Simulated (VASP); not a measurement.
Te (trig): the cohesive energy from VASP (plane waves, PAW) at several levels of theory. Atoms are spin-polarised in a large box without symmetry, with the spin fixed by Hund's rule, and may not be in the lowest state of each functional; no zero-point energy is added. Spin-orbit coupling is left out, which shifts such energies by up to tenths of an eV for the heavy elements here.

| level | cohesive energy (eV/atom) | error against measurement |
|---|---|---|
| LDA | 3.32 | +51.7 % |
| PBEsol | 2.82 | +28.9 % |
| RPBE | 2.03 | -7.5 % |
| PBE-D3(BJ) | 2.85 | +30.3 % |

Measured: 2.19 eV/atom at 0 K (as given by Kittel, Introduction to Solid State Physics (2005); 0 K, 1 atm; zero-point vibration energy not added).

The cell of the LDA run:

```cif
data_Te3
_chemical_formula_sum 'Te3'
_space_group_name_H-M_alt 'P3121'
_space_group_IT_number 152
_space_group_name_Hall 'P 31 2"'
_cell_length_a 4.27546
_cell_length_b 4.27546
_cell_length_c 5.93656
_cell_angle_alpha 90.000
_cell_angle_beta 90.000
_cell_angle_gamma 120.000
loop_
_atom_site_label
_atom_site_type_symbol
_atom_site_symmetry_multiplicity
_atom_site_Wyckoff_symbol
_atom_site_fract_x
_atom_site_fract_y
_atom_site_fract_z
_atom_site_occupancy
Te1 Te 3 a 0.71279 0.71279 0.00000 1
```

Only levels that ran to the end are used. Left out are those held back, those with too coarse a band path, GW runs whose mesh misses a band edge, hybrids' fits of cells that aren't cubic and levels without matching references; a question may draw on a part of the rest.

The solid is trigonal Te, built of helical chains, and each level is taken at its own equilibrium volume. With RPBE the chains drift apart: the volume is 71.4 Å³/atom and the bulk modulus 0.5 GPa, against 31 to 32 Å³/atom and 32 to 38 GPa at the other three levels. The RPBE energy is thus that of nearly separate chains, and its small error does not mean that RPBE describes the real crystal well.
